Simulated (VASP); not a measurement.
# Ta4Ag4N3 (an interface model) in VASP: work function with PBEsol+D3(BJ)

Aim: the work function of Ta4Ag4N3 (an interface model) with PBEsol+D3(BJ).

Program: VASP 6.6.1. These are calculated values, not measurements. Logs are shortened: lines on timing, memory, paths and dates and some standing lists are left out, and cuts for length are marked.

**1. The crystal as given**

The cell holds a interface, 11 atoms: a = 2.909 Å, b = 2.909 Å, c = 30.398 Å, α = 90.00°, β = 90.00°, γ = 120.00°.

The cell was built by a generator and needn't be a form met in nature.

**2. Work function, PBEsol+D3(BJ)**

Contents of INCAR:

```
ALGO     = Normal         # electronic algorithm
DIPOL    = 0.5 0.5 0.467
EDIFF    = 1E-7           # SCF threshold, eV
ENCUT    = 520            # plane-wave cutoff, eV
GGA      = PS             # functional
IDIPOL   = 3            
ISIF     = 2              # what is computed and relaxed
ISMEAR   = 1              # smearing method
IVDW     = 12             # dispersion correction
KPAR     = 4            
LASPH    = True           # aspherical terms in the spheres
LCHARG   = True           # write CHGCAR
LDIPOL   = True         
LREAL    = False          # projectors in reciprocal space
LVACPOTAV= True         
LVHAR    = True         
LWAVE    = False          # write WAVECAR
NELM     = 100            # most SCF steps
PREC     = Accurate       # precision mode
SIGMA    = 0.1            # smearing width, eV
```

Contents of KPOINTS:

```
k-points
0
Gamma
  13 13 1
```

Contents of POSCAR:

```
Ta4Ag4N3                                
1.0
    2.9092759800      0.0000000000      0.0000000000
   -1.4546379900      2.5195068800      0.0000000000
    0.0000000000      0.0000000000     30.3978581400
  Ta              N               Ag            
     4     3     4
Selective dynamics
Direct
     0.0000000000000000    0.0000000000000000    0.1973823300000035   F   F   F
     0.0000000000000000    0.0000000000000000    0.2915012355340517   T   T   T
     0.0000000000000000    0.0000000000000000    0.3859155661839385   T   T   T
     1.0000000000000000    0.0000000000000000    0.4802121946815812   T   T   T
     0.3333330000000032    0.6666669999999968    0.2451088109272691   T   T   T
     0.3333330000000032    0.6666669999999968    0.3387051559468098   T   T   T
     0.3333330000000032    0.6666669999999968    0.4323068843559870   T   T   T
     1.0000000000000000    0.0000000000000000    0.5685527304164602   T   T   T
     0.6666669999999968    0.3333330000000032    0.6438044492728371   T   T   T
     0.3333330000000032    0.6666669999999968    0.7182089309901801   T   T   T
     1.0000000000000000    0.0000000000000000    0.7930308331663952   T   T   T
```

Potentials or basis: VASP PAW PBE potentials, release 64 (Ta_pv, N, Ag).

Launch:

```
$ cat potpaw_PBE.64/Ta_pv/POTCAR potpaw_PBE.64/N/POTCAR potpaw_PBE.64/Ag/POTCAR > POTCAR
$ mpirun -np 4 vasp_std > vasp.out
```

OUTCAR:

```text
EDIFF = 1E-7
   ENCUT = 520
   GGA = PS
   ISIF = 2
   ISMEAR = 1
   IVDW = 12
   LASPH = True
   LREAL = False
   NELM = 100
   PREC = Accurate
 IVDW          = 12

 ion  position               nearest neighbor table
   1  0.000  0.000  0.197-   5 2.22   5 2.22   5 2.22   2 2.86
   2  0.000  0.000  0.292-   5 2.19   5 2.19   5 2.19   6 2.21   6 2.21   6 2.21   1 2.86   3 2.87

   3  0.000  0.000  0.386-   7 2.19   7 2.19   7 2.19   6 2.21   6 2.21   6 2.21   4 2.87   2 2.87

   4  0.000  0.000  0.480-   7 2.22   7 2.22   7 2.22   8 2.69   3 2.87
   5  0.333  0.667  0.245-   2 2.19   2 2.19   2 2.19   1 2.22   1 2.22   1 2.22
   6  0.333  0.667  0.339-   2 2.21   2 2.21   2 2.21   3 2.21   3 2.21   3 2.21
   7  0.333  0.667  0.432-   3 2.19   3 2.19   3 2.19   4 2.22   4 2.22   4 2.22
   8  0.000  0.000  0.569-   4 2.69   9 2.84   9 2.84   9 2.84
   9  0.667  0.333  0.644-  10 2.82  10 2.82  10 2.82   8 2.84   8 2.84   8 2.84
  10  0.333  0.667  0.718-   9 2.82   9 2.82   9 2.82  11 2.83  11 2.83  11 2.83
  11  0.000  0.000  0.793-  10 2.83  10 2.83  10 2.83

  LATTYP: Found a hexagonal cell.
 ALAT       =     2.9092759800
 C/A-ratio  =    10.4485990153

  Lattice vectors:

 A1 = (   2.9092759800,   0.0000000000,   0.0000000000)
 A2 = (  -1.4546379900,   2.5195068800,   0.0000000000)
 A3 = (   0.0000000000,   0.0000000000,  30.3978581400)

Analysis of symmetry for initial positions (statically):
=====================================================================
 Subroutine PRICEL returns:
 Original cell was already a primitive cell.

 Routine SETGRP: Setting up the symmetry group for a
 hexagonal supercell.

 Subroutine GETGRP returns: Found  6 space group operations
 (whereof  6 operations were pure point group operations)
 out of a pool of 24 trial point group operations.

The static configuration has the point symmetry C_3v.

Analysis of symmetry for dynamics (positions and initial velocities):
=====================================================================
 Subroutine PRICEL returns:
 Original cell was already a primitive cell.

 Routine SETGRP: Setting up the symmetry group for a
 hexagonal supercell.

 Subroutine GETGRP returns: Found  6 space group operations
 (whereof  6 operations were pure point group operations)
 out of a pool of 24 trial point group operations.

The dynamic configuration has the point symmetry C_3v.

Analysis of constrained symmetry for selective dynamics:
=====================================================================
 Subroutine PRICEL returns:
 Original cell was already a primitive cell.

 Routine SETGRP: Setting up the symmetry group for a
 hexagonal supercell.

 Subroutine GETGRP returns: Found  6 space group operations
 (whereof  6 operations were pure point group operations)
 out of a pool of 24 trial point group operations.

The constrained configuration has the point symmetry C_3v.

 Subroutine INISYM returns: Found  6 space group operations
 (whereof  6 operations are pure point group operations),
 and found     1 'primitive' translations

----------------------------------------------------------------------------------------

                                     Primitive cell

  volume of cell :     222.8145

  direct lattice vectors                    reciprocal lattice vectors
     2.909275980  0.000000000  0.000000000     0.343728133  0.198451532  0.000000000
    -1.454637990  2.519506880  0.000000000     0.000000000  0.396903064  0.000000000
     0.000000000  0.000000000 30.397858140     0.000000000  0.000000000  0.032897055

  length of vectors
     2.909275980  2.909275958 30.397858140     0.396903061  0.396903064  0.032897055

  position of ions in fractional coordinates (direct lattice)
     0.000000000  0.000000000  0.197382330
     0.000000000  0.000000000  0.291501236
     0.000000000  0.000000000  0.385915566
     0.000000000  0.000000000  0.480212195
     0.333333000  0.666667000  0.245108811
     0.333333000  0.666667000  0.338705156
     0.333333000  0.666667000  0.432306884
     0.000000000  0.000000000  0.568552730
     0.666667000  0.333333000  0.643804449
     0.333333000  0.666667000  0.718208931
     0.000000000  0.000000000  0.793030833

  ion indices of the primitive-cell ions
   primitive index   ion index
                 1           1
                 2           2
                 3           3
                 4           4
                 5           5
                 6           6
                 7           7
                 8           8
                 9           9
                10          10
                11          11

----------------------------------------------------------------------------------------

 KPOINTS: k-points

Automatic generation of k-mesh.
 Grid dimensions read from file:
 generate k-points for:   13   13    1

 Generating k-lattice:

  Cartesian coordinates                     Fractional coordinates (reciprocal lattice)
     0.026440626  0.015265502  0.000000000     0.076923077  0.000000000  0.000000000
     0.000000000  0.030531005  0.000000000     0.000000000  0.076923077  0.000000000
     0.000000000  0.000000000  0.032897055     0.000000000  0.000000000  1.000000000

  Length of vectors
     0.030531005  0.030531005  0.032897055

  Shift w.r.t. Gamma in fractional coordinates (k-lattice)
     0.000000000  0.000000000  0.000000000

 Subroutine IBZKPT returns following result:
 ===========================================

 Found     21 irreducible k-points:

 Following reciprocal coordinates:
            Coordinates               Weight
  0.000000  0.000000  0.000000      1.000000
  0.076923 -0.000000  0.000000      6.000000
  0.153846  0.000000  0.000000      6.000000
  0.230769 -0.000000  0.000000      6.000000
  0.307692  0.000000  0.000000      6.000000
  0.384615  0.000000  0.000000      6.000000
[... 13 lines left out ...]
  0.384615  0.230769  0.000000      6.000000
  0.307692  0.307692  0.000000      6.000000
   k-points           NKPTS =     21   k-points in BZ     NKDIM =     21   number of bands    NBANDS=     61
   number of dos      NEDOS =    301   number of ions     NIONS =     11
   total plane-waves  NPLWV = 138240
   dimension x,y,z NGX =    24 NGY =   24 NGZ =  240
   dimension x,y,z NGXF=    48 NGYF=   48 NGZF=  480
   ions per type =               4   3   4
   NGX,Y,Z   is equivalent  to a cutoff of  13.71, 13.71, 13.13 a.u.
   NGXF,Y,Z  is equivalent  to a cutoff of  27.43, 27.43, 26.25 a.u.
 SYSTEM =  unknown system
   PREC   = accura    normal or accurate (medium, high low for compatibility)
   ISTART =      0    job   : 0-new  1-cont  2-samecut
   ICHARG =      2    charge: 1-file 2-atom 10-const
   ISPIN  =      1    spin polarized calculation?
   LNONCOLLINEAR =      F non collinear calculations
   LSORBIT =      F    spin-orbit coupling
   LASPH  =      T    aspherical Exc in radial PAW
   ENCUT  =  520.0 eV  38.22 Ry    6.18 a.u.   5.41  5.41 56.52*2*pi/ulx,y,z
   NELM   =    100;   NELMIN=  2; NELMDL= -5     # of ELM steps
   EDIFF  = 0.1E-06   stopping-criterion for ELM
   LREAL  =      F    real-space projection
   EDIFFG = 0.1E-05   stopping-criterion for IOM
   NSW    =      0    number of steps for IOM
   IBRION =     -1    ionic relax: 0-MD 1-quasi-New 2-CG
   NFREE  =      0    steps in history (QN), initial steepest desc. (CG)
   ISIF   =      2    stress and relaxation
   ISYM   =      2    0-nonsym 1-usesym 2-fastsym
   POTIM  = 0.5000    time-step for ionic-motion
   TEBEG  =    0.0;   TEEND  =   0.0 temperature during run
   PSTRESS=    0.0 pullay stress
   NELECT =     103.0000    total number of electrons
   NUPDOWN=      -1.0000    fix difference up-down
   EMIN   =  10.00;   EMAX   =-10.00  energy-range for DOS
   EFERMI =   0.00;   METHOD = LEGACY
   ISMEAR =     1;   SIGMA  =   0.10  broadening in eV -4-tet -1-fermi 0-gaus
   EFERMI_NEDOS =   21; number of points for ismear=-14 and -15
   IALGO  =     38    algorithm
   IMIX   =      4    mixing-type and parameters
     AMIX     =   0.40;   BMIX     =  1.00
     AMIX_MAG =   1.60;   BMIX_MAG =  1.00
  volume/ion in A,a.u.               =      20.26       136.69
  Fermi-wavevector in a.u.,A,eV,Ry     =   1.265822  2.392057 21.800699  1.602306
  Thomas-Fermi vector in A             =   2.399055
   LORBIT       =      0    0 simple, 1 ext, 2 COOP (PROOUT), +10 PAW based schemes
   GGA     = PS    functional components
   LHFCALC =     F    Hartree Fock is set to
   AEXX    =    0.0000 exact exchange contribution
   IVDW    =    12    specifies the selected vdW correction
   LEPSILON=     F    determine dielectric tensor
   LRPA    =     F    only Hartree local field effects (RPA)
 non-spin polarized calculation
 Methfessel and Paxton  Order N= 1 SIGMA  =   0.10
  energy-cutoff  :      520.00
  volume of cell :      222.81
 maximum number of plane-waves:      6125
 NGX is ok and might be reduce to    24
   NGX = 11   NGY = 11   NGZ =113

 dipolmoment           0.000000      0.000000      0.004099 electrons x Angstroem

 number of electron     103.0000004 magnetization

 dipolmoment           0.000000      0.000000     -0.030093 electrons x Angstroem

 Free energy of the ion-electron system (eV)
  ---------------------------------------------------
  ext. energy  EPLUGINS =         0.00000000
  ---------------------------------------------------
  free energy    TOTEN  =       -94.14593579 eV

  energy without entropy =      -94.14669456  energy(sigma->0) =      -94.14618871

 E-fermi :   3.8332     XC(G=0):  -9.3195

 val. band max:        3.7897748084   @ k =   0.0769  -0.0000   0.0000
 cond. band min:       3.8443917274   @ k =   0.3846   0.2308   0.0000
 fundamental gap:      0.0546169189
 Fermi energy:         3.8331502143

 k-point     1 :       0.0000    0.0000    0.0000
  band No.  band energies     occupation
      1     -31.6327      2.00000
      2     -31.2983      2.00000
      3     -30.9407      2.00000
      4     -30.7590      2.00000
      5     -30.4704      2.00000
      6     -30.4704      2.00000
[... 53 lines left out ...]
     60       5.7249     -0.00000
     61       6.3135      0.00000

 k-point     2 :       0.0769   -0.0000    0.0000
  band No.  band energies     occupation
      1     -31.6172      2.00000
      2     -31.2858      2.00000
      3     -30.9314      2.00000
      4     -30.7503      2.00000
      5     -30.5406      2.00000
      6     -30.4931      2.00000
[... 1205 lines left out ...]
     60       7.7091      0.00000
     61       8.0606      0.00000

 k-point    21 :       0.3077    0.3077    0.0000
  band No.  band energies     occupation
      1     -31.3569      2.00000
      2     -31.3206      2.00000
      3     -31.2727      2.00000
      4     -31.1547      2.00000
      5     -31.0857      2.00000
      6     -31.0427      2.00000
[... 53 lines left out ...]
     60       7.6923      0.00000
     61       8.0246      0.00000

------------------------ aborting loop because EDIFF is reached ----------------------------------------

 Edisp (eV)   -4.91831

 E8    (eV) :    -3.4108

  FORCE on cell =-STRESS in cart. coord.  units (eV):
  Direction    XX          YY          ZZ          XY          YZ          ZX
  --------------------------------------------------------------------------------------
  -------------------------------------------------------------------------------------
  Total      -7.83110    -7.83110    -0.77810     0.00000     0.00000     0.00000
  in kB     -56.31059   -56.31059    -5.59500     0.00000     0.00000     0.00000
  external pressure =      -39.41 kB  Pullay stress =        0.00 kB

 VOLUME and BASIS-vectors are now :
 -----------------------------------------------------------------------------
  energy-cutoff  :      520.00
  volume of cell :      222.81
      direct lattice vectors                 reciprocal lattice vectors
     2.909275980  0.000000000  0.000000000     0.343728133  0.198451532  0.000000000
    -1.454637990  2.519506880  0.000000000     0.000000000  0.396903064  0.000000000
     0.000000000  0.000000000 30.397858140     0.000000000  0.000000000  0.032897055

 POSITION                                       TOTAL-FORCE (eV/Angst)
 -----------------------------------------------------------------------------------
      0.00000      0.00000      6.00000        -0.000000      0.000000      0.052710
      0.00000      0.00000      8.86101        -0.000000     -0.000000     -0.008012
      0.00000      0.00000     11.73101         0.000000      0.000000     -0.007566
      0.00000      0.00000     14.59742        -0.000000      0.000000      0.014259
     -0.00000      1.67967      7.45078         0.000000     -0.000000     -0.009631
     -0.00000      1.67967     10.29591        -0.000000      0.000000     -0.003045
     -0.00000      1.67967     13.14120         0.000000      0.000000      0.001740
      0.00000      0.00000     17.28279        -0.000000      0.000000     -0.006682
      1.45464      0.83983     19.57028         0.000000      0.000000     -0.010384
     -0.00000      1.67967     21.83201        -0.000000      0.000000     -0.008775
      0.00000      0.00000     24.10644        -0.000000      0.000000     -0.014614
 -----------------------------------------------------------------------------------
    total drift:                                0.002734     -0.001577     -0.000670

  FREE ENERGIE OF THE ION-ELECTRON SYSTEM (eV)
  ---------------------------------------------------
  free  energy   TOTEN  =       -99.0642500087 eV

  energy  without entropy=      -99.0650087754  energy(sigma->0) =      -99.06450293

 vacuum level on the upper side and lower side of the slab         8.244         8.989
```

Wall time 7.7 min (4 MPI ranks of Intel Xeon Platinum 8488C (Sapphire Rapids), shared host); peak memory 0.54 GiB.

What came out:

- Free energy: -99.0643 eV
- Largest force: 0.053 eV/Å
- Band gap on the k mesh: none (metal or under the smearing width)
- Dispersion energy per atom: -0.447 eV
- Work function of the upper face: 4.41 eV
- Work function of the lower face: 5.16 eV

Forces in eV/Å, atoms in the order of the input:
```
Ta   0.000  0.000  0.053
Ta   0.000  0.000 -0.008
Ta   0.000  0.000 -0.008
Ta   0.000  0.000  0.014
N    0.000  0.000 -0.010
N    0.000  0.000 -0.003
N    0.000  0.000  0.002
Ag   0.000  0.000 -0.007
Ag   0.000  0.000 -0.010
Ag   0.000  0.000 -0.009
Ag   0.000  0.000 -0.015
```

Levels at points of the mesh, in eV from the Fermi level:
| k point | band 49 | band 50 | band 51 | band 52 | band 53 | band 54 | band 55 | band 56 |
| --- | --- | --- | --- | --- | --- | --- | --- | --- |
| (0.00, 0.00, 0.00) | -2.12 | -1.60 | -1.06 | -0.20 | 0.21 | 0.21 | 0.33 | 0.55 |

Caveat: the PAW data sets were made with another functional, which shifts forces and pressure a little.
